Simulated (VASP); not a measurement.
```
Ge
1.0
   11.56740     0.00000     0.00000
    0.00000    11.56740     0.00000
    0.00000     0.00000    11.56740
Ge
65
Direct
  0.50000   0.00000   0.00000
  0.62500   0.12500   0.12500
  0.75000   0.25000   0.00000
  0.87500   0.37500   0.12500
  0.75000   0.00000   0.25000
  0.87500   0.12500   0.37500
  0.00000   0.00000   0.00000
  0.12500   0.12500   0.12500
  0.25000   0.25000   0.00000
  0.37401   0.37355   0.12512
  0.50000   0.50000   0.00000
  0.62500   0.62500   0.12500
  0.75000   0.75000   0.00000
  0.87500   0.87500   0.12500
  0.25000   0.00000   0.25000
  0.37125   0.12086   0.37193
  0.49785   0.24619   0.25377
  0.62541   0.37913   0.37851
  0.75000   0.50000   0.25000
  0.87500   0.62500   0.37500
  0.50000   0.00000   0.50000
  0.62500   0.12500   0.62500
  0.75000   0.25000   0.50000
  0.87500   0.37500   0.62500
  0.75000   0.00000   0.75000
  0.87500   0.12500   0.87500
  0.00000   0.50000   0.00000
  0.12500   0.62500   0.12500
  0.25000   0.75000   0.00000
  0.37500   0.87500   0.12500
  0.00000   0.25000   0.25000
  0.12604   0.37293   0.37655
  0.24725   0.50198   0.25104
  0.37594   0.62669   0.37536
  0.50000   0.75000   0.25000
  0.62500   0.87500   0.37500
  0.00000   0.00000   0.50000
  0.12500   0.12500   0.62500
  0.25351   0.24929   0.50046
  0.37607   0.37914   0.62646
  0.49953   0.49756   0.50341
  0.62500   0.62500   0.62500
  0.75000   0.75000   0.50000
  0.87500   0.87500   0.62500
  0.25000   0.00000   0.75000
  0.37500   0.12500   0.87500
  0.50000   0.25000   0.75000
  0.62500   0.37500   0.87500
  0.75000   0.50000   0.75000
  0.87500   0.62500   0.87500
  0.00000   0.75000   0.25000
  0.12500   0.87500   0.37500
  0.00000   0.50000   0.50000
  0.12500   0.62500   0.62500
  0.25000   0.75000   0.50000
  0.37500   0.87500   0.62500
  0.00000   0.25000   0.75000
  0.12500   0.37500   0.87500
  0.25000   0.50000   0.75000
  0.37500   0.62500   0.87500
  0.50000   0.75000   0.75000
  0.62500   0.87500   0.87500
  0.00000   0.75000   0.75000
  0.12500   0.87500   0.87500
  0.37608   0.37745   0.37539
```
Cell charge -2.

Level of theory: PBE GGA, VASP's PBE PAW potentials (set 64) (plane waves; VASP). Settings: PREC = Normal, LREAL = Auto, ISYM = 0, NELECT = 262.0, EDIFF = 1E-5, 400 eV cut-off, 1×1×1 Γ-centred mesh, Gaussian smearing of 0.050 eV, potentials Ge.

The cell is charged, with a uniform compensating background. The supercell is sampled at Γ alone, which is coarse: total energies, pressure and levels can be off, energies of defects by several tenths of an eV.

Problem. The ions are relaxed. Give the cell that the relaxation ends in.

Solution. 
```
Ge
1.0
   11.56740     0.00000     0.00000
    0.00000    11.56740     0.00000
    0.00000     0.00000    11.56740
Ge
65
Direct
  0.49854   0.99822   0.99948
  0.63092   0.12016   0.11921
  0.75068   0.24948   0.99989
  0.87593   0.37569   0.12378
  0.75081   0.99813   0.25161
  0.87589   0.12551   0.37410
  0.99905   0.99892   0.00110
  0.12485   0.12493   0.12356
  0.24700   0.24690   0.99927
  0.37547   0.37582   0.11865
  0.50123   0.50076   0.99944
  0.62640   0.62630   0.12366
  0.74904   0.74881   0.00107
  0.87540   0.87574   0.12324
  0.24685   0.99665   0.24831
  0.37558   0.11869   0.37403
  0.50380   0.24322   0.24686
  0.63172   0.37604   0.37471
  0.75095   0.50092   0.24896
  0.87594   0.62628   0.37436
  0.50162   0.99685   0.50299
  0.62614   0.12512   0.62481
  0.75102   0.24699   0.50314
  0.87587   0.37605   0.62506
  0.74865   0.99904   0.75070
  0.87549   0.12449   0.87413
  0.99791   0.49843   0.99959
  0.11943   0.63158   0.11865
  0.24983   0.75031   0.99951
  0.37558   0.87601   0.12325
  0.99757   0.24699   0.24871
  0.11969   0.37590   0.37441
  0.24327   0.50440   0.24608
  0.37568   0.63259   0.37437
  0.50147   0.75105   0.24872
  0.62676   0.87607   0.37442
  0.99783   0.99801   0.50032
  0.12075   0.12077   0.62956
  0.24579   0.24441   0.50566
  0.37613   0.37640   0.63132
  0.50418   0.50436   0.50706
  0.63144   0.63171   0.63053
  0.75092   0.75041   0.50033
  0.87583   0.87607   0.62556
  0.24989   0.99776   0.75258
  0.37589   0.12546   0.87413
  0.50178   0.24700   0.75300
  0.62664   0.37567   0.87438
  0.75072   0.49844   0.75223
  0.87562   0.62697   0.87447
  0.99780   0.75047   0.25150
  0.12467   0.87598   0.37403
  0.99745   0.50121   0.50311
  0.12499   0.62636   0.62504
  0.24692   0.75110   0.50324
  0.37595   0.87613   0.62517
  0.99782   0.24957   0.75233
  0.12485   0.37605   0.87427
  0.24695   0.50149   0.75313
  0.37574   0.62643   0.87425
  0.49862   0.75061   0.75228
  0.62669   0.87589   0.87456
  0.99923   0.74868   0.75086
  0.12442   0.87578   0.87428
  0.37545   0.37654   0.37496
```
Cell charge -2.

Problem. How much energy does the relaxation gain?

Solution. The energy (σ→0) changes by -8.9 meV/atom, in 12 ionic steps.

```
step  E(σ→0) (eV)  max force (eV/Å)  pressure (GPa)  volume (Å³)
----  -----------  ----------------  --------------  -----------
1       -274.9053             1.300            5.80      1547.77
2       -275.1859             0.524            5.71      1547.77
3       -275.2535             0.681            5.68      1547.77
4       -275.3546             0.254            5.65      1547.77
5       -275.3976             0.275            5.61      1547.77
6       -275.4520             0.124            5.57      1547.77
7       -275.4532             0.120            5.57      1547.77
8       -275.4687             0.072            5.60      1547.77
9       -275.4725             0.092            5.62      1547.77
10      -275.4795             0.033            5.65      1547.77
11      -275.4808             0.045            5.66      1547.77
12      -275.4824             0.021            5.66      1547.77
```

The cell is a supercell with a defect, built from Ge (diamond): Ge_i, charge -2. The run is not spin-polarised, so no state with unpaired spins was tried.
